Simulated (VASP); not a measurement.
VASP runs on CoBr2 (atoms displaced from the space group 164 structure) share one base input (LDA (Ceperley-Alder, Perdew-Zunger), plane waves, VASP's LDA PAW potentials (set 64)) and change the settings named in each case.

INCAR:
```
SYSTEM=CoBr2
PREC=Accurate; ENCUT=300; LREAL=.FALSE.
LASPH=.TRUE.
EDIFF=1E-6; NELM=100; ALGO=Normal
LMAXMIX=4
ISMEAR=0; SIGMA=0.136
MAGMOM=3.0 2*0.0
ISPIN=2
ISIF=2
LWAVE=.FALSE.; LCHARG=.FALSE.; LORBIT=11
```

File POSCAR:
```
CoBr2
6.120
  0.6013071895   0.0000000000   0.0000000000
 -0.3006535948   0.5207472222   0.0000000000
  0.0000000000   0.0000000000   1.0000000000
Co Br
1 2
Direct
  0.0075380000   0.0050940000   0.0016320000
  0.3298840000   0.6584350000   0.2494810000
  0.6625780000   0.3364710000   0.7488870000
```

**KPOINTS**
```
Automatic mesh
0
Gamma
4 4 3
0 0 0
```

POTCAR, in this order: Co Br (LDA.64 set). Program: vasp_std.

| change | E(σ→0) (eV/atom) | pressure (GPa) | largest force (eV/Å) | moment (μB) | −TS (eV) |
|---|---|---|---|---|---|
| base run | -4.2280 | -6.77 | 1.088 | 2.98 | -0.0667 |
| GGA = PS, POTCAR Co Br (PBE.64 set) | -4.0041 | -4.36 | 0.924 | 3.00 | -0.0615 |
| GGA_COMPAT = .FALSE., ISPIN removed, LNONCOLLINEAR = .TRUE., LSORBIT = .TRUE., MAGMOM = 0.0 0.0 3.0 0.0 0.0 0.0 0.0 0.0 0.0, program vasp_ncl | -4.2541 | -6.78 | 1.088 | - | -0.0629 |
| KPOINTS 2×2×1 Γ-centred mesh | -4.0346 | -5.33 | 1.146 | 2.84 | -0.0612 |
| LDAU = .TRUE., LDAUJ = 0 0, LDAUL = 2 -1, LDAUTYPE = 2, LDAUU = 1.0 0 | -4.0465 | -5.80 | 1.064 | 2.99 | -0.0024 |
 Energies of different potentials or functionals have different zeros.  At 300 eV the pressure can carry a Pulay error.

Left out are runs that ran out of time, are held back, or changed the cell or the kind of run, fixed moments of cells without a moment, rows past the twelfth, gaps on odd meshes, pressures of charged cells and columns that move by less than the noise.

The structure comes from a measured CoBr2 entry of the Crystallography Open Database, whose conditions weren't checked. The cell was not relaxed at this level, its atoms were moved at random.
